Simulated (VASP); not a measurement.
Consider the following.

```
CELL_PARAMETERS angstrom
      5.28000     0.00000     0.00000
      0.00000     5.28000     0.00000
      0.00000     0.00000    25.56000
ATOMIC_POSITIONS crystal
  K  0.50000 0.00000 0.34507
  K  0.00000 0.50000 0.44836
  K  0.50000 0.00000 0.55164
  K  0.00000 0.50000 0.65493
```

Computed with PBE GGA, VASP's PBE PAW potentials (set 64) (plane waves; VASP). Numerical set-up: PREC = Normal, EDIFF = 1E-5, 400 eV cut-off, 5×5×1 Γ-centred mesh, first-order Methfessel-Paxton smearing of 0.10 eV, potentials K_sv.

Question: Estimate the energy per atom (σ→0), band gap (on the k-mesh) with the smallest direct gap where there is one.

Answer: 
| Quantity | Value |
|---|---|
| band gap (on the k-mesh) | none (metal, semimetal or under 0.01 eV) |
| energy per atom (σ→0) | -0.940 eV/atom |

Only differences to runs with the same potentials and settings are physical.

The cell is a thin slab with vacuum, built from K (bcc): (100) face.
